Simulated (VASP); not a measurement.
All values below come from PBEsol GGA, VASP's PBE PAW potentials (set 64) (plane waves; VASP 6.6.1).

VASP input:

**POSCAR**
```
SrCl2
1
    0.0000000000     2.9866857537     2.9866857537
    2.9866857537     0.0000000000     2.9866857537
    2.9866857537     2.9866857537     0.0000000000
Sr Cl
1 2
Direct
  1.0000000000   1.0000000000   0.0000000000
  0.2500000000   0.2500000000   0.2500000000
  0.7500000000   0.7500000000   0.7500000000
```

### KPOINTS
```
kpoints
0
gamma
7 7 7
0 0 0
```

### INCAR
```
# general
SYSTEM  = SrCl2
PREC    = Accurate
ENCUT   = 500   # plane-wave cut-off (eV)
LREAL   = .False.   # projection in real space or not
LASPH   = .True.   # aspherical one-centre terms

# electronic loop
EDIFF   = 1E-6   # SCF stop (eV)
NELM    = 100
ALGO    = Normal
LMAXMIX = 4   # l cut-off of mixed one-centre charges

# smearing
ISMEAR  = 0   # Gaussian
SIGMA   = 0.05

# functional
GGA     = PS   # PBEsol

# ions
IBRION  = 2   # conjugate gradients
NSW     = 40
ISIF    = 3
EDIFFG  = -0.02   # ionic stop
PSTRESS = 450   # kbar

# output
LWAVE   = .False.
LCHARG  = .False.
```

POTCAR, in this order: Sr_sv Cl (PBE.64 set). Program: vasp_std.

The resulting files:

**OUTCAR**
```
 ion  position               nearest neighbor table
   1  0.000  0.000  0.000-   3 2.59   3 2.59   3 2.59   2 2.59   3 2.59   2 2.59   2 2.59   2 2.59
  LATTYP: Found a face centered cubic cell.
 ALAT       =     5.9733715074
 Subroutine PRICEL returns:
 Original cell was already a primitive cell.
 Subroutine GETGRP returns: Found 48 space group operations
The static configuration has the point symmetry O_h .
The dynamic configuration has the point symmetry O_h .
 Subroutine INISYM returns: Found 48 space group operations
 Subroutine IBZKPT returns following result:
 Found     20 irreducible k-points:

 Following reciprocal coordinates:
            Coordinates               Weight
  0.000000  0.000000  0.000000      1.000000
  0.142857  0.000000  0.000000      8.000000
  0.285714  0.000000  0.000000      8.000000
  0.428571  0.000000  0.000000      8.000000
  0.142857  0.142857  0.000000      6.000000
  0.285714  0.142857  0.000000     24.000000
  0.428571  0.142857  0.000000     24.000000
 -0.428571  0.142857  0.000000     24.000000
 -0.285714  0.142857  0.000000     24.000000
 -0.142857  0.142857  0.000000     12.000000
  0.285714  0.285714  0.000000      6.000000
  0.428571  0.285714  0.000000     24.000000
 -0.428571  0.285714  0.000000     24.000000
 -0.285714  0.285714  0.000000     12.000000
  0.428571  0.428571  0.000000      6.000000
 -0.428571  0.428571  0.000000     12.000000
  0.428571  0.285714  0.142857     24.000000
 -0.428571  0.285714  0.142857     48.000000
 -0.428571  0.428571  0.142857     24.000000
 -0.285714  0.428571  0.142857     24.000000
   k-points           NKPTS =     20   k-points in BZ     NKDIM =     20   number of bands    NBANDS=     16
   number of dos      NEDOS =    301   number of ions     NIONS =      3
   total plane-waves  NPLWV =  32768
   dimension x,y,z NGX =    32 NGY =   32 NGZ =   32
   dimension x,y,z NGXF=    64 NGYF=   64 NGZF=   64
   ions per type =               1   2
   PREC   = accura    normal or accurate (medium, high low for compatibility)
   ISTART =      0    job   : 0-new  1-cont  2-samecut
   ICHARG =      2    charge: 1-file 2-atom 10-const
   ISPIN  =      1    spin polarized calculation?
   LNONCOLLINEAR =      F non collinear calculations
   LSORBIT =      F    spin-orbit coupling
   INIWAV =      1    electr: 0-lowe 1-rand  2-diag
   ENCUT  =  500.0 eV  36.75 Ry    6.06 a.u.   7.70  7.70  7.70*2*pi/ulx,y,z
   NELM   =    100;   NELMIN=  2; NELMDL= -5     # of ELM steps
   EDIFF  = 0.1E-05   stopping-criterion for ELM
   LREAL  =      F    real-space projection
   NLSPLINE    = F    spline interpolate recip. space projectors
   LMAXMIX     =    4 max onsite mixed and CHGCAR
   VOSKOWN=      0    Vosko Wilk Nusair interpolation
   EDIFFG = -.2E-01   stopping-criterion for IOM
   NSW    =     40    number of steps for IOM
   NBLOCK =      1;   KBLOCK =     40    inner block; outer block
   IBRION =      2    ionic relax: 0-MD 1-quasi-New 2-CG
   NFREE  =      1    steps in history (QN), initial steepest desc. (CG)
   ISIF   =      3    stress and relaxation
   ISYM   =      2    0-nonsym 1-usesym 2-fastsym
   TEIN   =    0.0    initial temperature
   TEBEG  =    0.0;   TEEND  =   0.0 temperature during run
   SMASS  =  -3.00    Nose mass-parameter (am)
   PSTRESS=  450.0 pullay stress
   NELECT =      24.0000    total number of electrons
   EFERMI =   0.00;   METHOD = LEGACY
   ISMEAR =     0;   SIGMA  =   0.05  broadening in eV -4-tet -1-fermi 0-gaus
   IALGO  =     38    algorithm
   LDIAG  =      T    sub-space diagonalisation (order eigenvalues)
   IMIX   =      4    mixing-type and parameters
     AMIX     =   0.40;   BMIX     =  1.00
     AMIX_MAG =   1.60;   BMIX_MAG =  1.00
     AMIN     =   0.10
...
```

### OSZICAR
```
       N       E                     dE             d eps       ncg     rms          rms(c)
DAV:   1     0.146651498131E+03    0.14665E+03   -0.12681E+04   640   0.140E+03
DAV:   2    -0.487033521355E+01   -0.15152E+03   -0.14728E+03   848   0.266E+02
DAV:   3    -0.106932743415E+02   -0.58229E+01   -0.58177E+01   928   0.561E+01
DAV:   4    -0.108849339871E+02   -0.19166E+00   -0.19165E+00  1040   0.820E+00
DAV:   5    -0.108875988364E+02   -0.26648E-02   -0.26648E-02   936   0.878E-01    0.421E+01
DAV:   6    -0.106109524086E+02    0.27665E+00   -0.41167E-01   824   0.384E+00    0.254E+01
DAV:   7    -0.105648697399E+02    0.46083E-01   -0.36113E-01   784   0.397E+00    0.127E+00
DAV:   8    -0.105589491389E+02    0.59206E-02   -0.48417E-02   824   0.138E+00    0.360E-01
DAV:   9    -0.105597698096E+02   -0.82067E-03   -0.16571E-03   872   0.338E-01    0.176E-01
DAV:  10    -0.105600340581E+02   -0.26425E-03   -0.25870E-04   840   0.106E-01    0.414E-02
DAV:  11    -0.105600870622E+02   -0.53004E-04   -0.47356E-05   848   0.496E-02    0.175E-02
DAV:  12    -0.105600939356E+02   -0.68734E-05   -0.86296E-06   800   0.200E-02    0.521E-03
DAV:  13    -0.105600941162E+02   -0.18055E-06   -0.28732E-07   728   0.456E-03
   1 F= 0.44057259E+01 E0= 0.44057259E+01  d E =0.440573E+01
       N       E                     dE             d eps       ncg     rms          rms(c)
DAV:   1    -0.105151717116E+02    0.44922E-01   -0.28597E-02   768   0.131E+00    0.419E-01
DAV:   2    -0.105142440641E+02    0.92765E-03   -0.19807E-03   776   0.324E-01    0.204E-01
DAV:   3    -0.105140034251E+02    0.24064E-03   -0.82936E-04   944   0.189E-01    0.113E-01
DAV:   4    -0.105140229443E+02   -0.19519E-04   -0.76451E-05  1080   0.490E-02    0.569E-02
DAV:   5    -0.105140359404E+02   -0.12996E-04   -0.23336E-05  1112   0.253E-02    0.116E-02
DAV:   6    -0.105140348934E+02    0.10470E-05   -0.94860E-07   456   0.890E-03    0.672E-03
DAV:   7    -0.105140348632E+02    0.30184E-07   -0.78783E-07   416   0.462E-03
   2 F= 0.44058425E+01 E0= 0.44058425E+01  d E =0.116570E-03
       N       E                     dE             d eps       ncg     rms          rms(c)
DAV:   1    -0.105463541145E+02   -0.32319E-01   -0.13489E-02   752   0.905E-01    0.287E-01
DAV:   2    -0.105459300311E+02    0.42408E-03   -0.95826E-04   760   0.226E-01    0.141E-01
DAV:   3    -0.105458167981E+02    0.11323E-03   -0.36773E-04   944   0.128E-01    0.790E-02
DAV:   4    -0.105458194277E+02   -0.26296E-05   -0.38692E-05  1072   0.349E-02    0.400E-02
DAV:   5    -0.105458193752E+02    0.52473E-07   -0.10663E-05  1080   0.170E-02    0.862E-03
DAV:   6    -0.105458195899E+02   -0.21464E-06   -0.47134E-07   328   0.632E-03
   3 F= 0.44056949E+01 E0= 0.44056949E+01  d E =-.310452E-04
```

File OUTCAR:
```
------------------------ aborting loop because EDIFF is reached ----------------------------------------
  FORCE on cell =-STRESS in cart. coord.  units (eV):
  Direction    XX          YY          ZZ          XY          YZ          ZX
  --------------------------------------------------------------------------------------
  Total       14.9497045     14.9497045     14.9497045     -0.0000000     -0.0000000     -0.0000000
  in kB      449.9455258    449.9455258    449.9455258     -0.0000000     -0.0000000     -0.0000000
  external PRESSURE =      -0.0544742 kB  Pullay stress =     450.0000000 kB
  volume of cell :       53.23
      direct lattice vectors                 reciprocal lattice vectors
    -0.000000000  2.985733810  2.985733810    -0.167463020  0.167463020  0.167463020
     2.985733810  0.000000000  2.985733810     0.167463020 -0.167463020  0.167463020
     2.985733810  2.985733810  0.000000000     0.167463020  0.167463020 -0.167463020
 POSITION                                       TOTAL-FORCE (eV/Angst)
 -----------------------------------------------------------------------------------
      0.00000      0.00000      0.00000         0.000000     -0.000000     -0.000000
      1.49287      1.49287      1.49287        -0.000000     -0.000000     -0.000000
      4.47860      4.47860      4.47860         0.000000      0.000000      0.000000
 -----------------------------------------------------------------------------------
    total drift:                                0.000000     -0.000000      0.000000
  FREE ENERGIE OF THE ION-ELECTRON SYSTEM (eV)
  ---------------------------------------------------
  free  energy   TOTEN  =       -10.5458195899 eV

  energy  without entropy=      -10.5458195899  energy(sigma->0) =      -10.54581959
  enthalpy is  TOTEN    =         4.4056948649 eV   P V=       14.9515144547

 reached required accuracy - stopping structural energy minimisation
```
(Selected blocks of OUTCAR.)

**CONTCAR**
```
SrCl2
   1.00000000000000
    -0.0000000000000000    2.9857338097039618    2.9857338097039618
     2.9857338097039618    0.0000000000000000    2.9857338097039618
     2.9857338097039618    2.9857338097039618    0.0000000000000000
  Sr              Cl
     1     2
Direct
     0.0000000000000000    0.0000000000000000    0.0000000000000000
     0.2500000000000000    0.2500000000000000    0.2500000000000000
     0.7500000000000000    0.7500000000000000    0.7500000000000000
```

The compound is SrCl2 in the fluorite structure. This run relaxes it under an external pressure of 45 GPa, where this structure is hypothetical: under pressure SrCl2 turns to denser phases, first the cotunnite type. Symmetry was kept, so distortions that lower it aren't found.
